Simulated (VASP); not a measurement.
HfO2 (fluorite): the LDA mean ε∞ (DFPT) against the volume, with the cell scaled uniformly; LDA's own equilibrium is at 10.305 Å³/atom. VASP (PAW), 520 eV cut-off, 9×9×9 Γ-centred mesh, Gaussian smearing of 0.010 eV, potentials Hf_pv O.  Fit the value as a straight line in ln V.

```
V (Å³/atom)  LDA mean ε∞ (DFPT)
-----------  ------------------
9.068                      5.34
9.378                      5.33
9.687                      5.32
9.996                      5.33
10.305                     5.34
10.614                     5.35
```

**Question.** Fit the rows as the text says and predict the value at 10.923.

**Answer.** The slope against ln V is 0.08. The line misses the rows by up to 0.01 and gives 5.34 at 10.923. The run gave 5.37, +0.03 from the line. The rows fall to a minimum near 9.687 and then rise, so a straight line is the wrong form here: its slope averages over the fall and the rise, and it comes out too low at the larger volume.

Left out are failed runs and those whose mesh is unfit for this quantity.

The compound is HfO2 in the fluorite structure, the high-temperature cubic form, which is unstable at 0 K; the monoclinic form is the stable one.
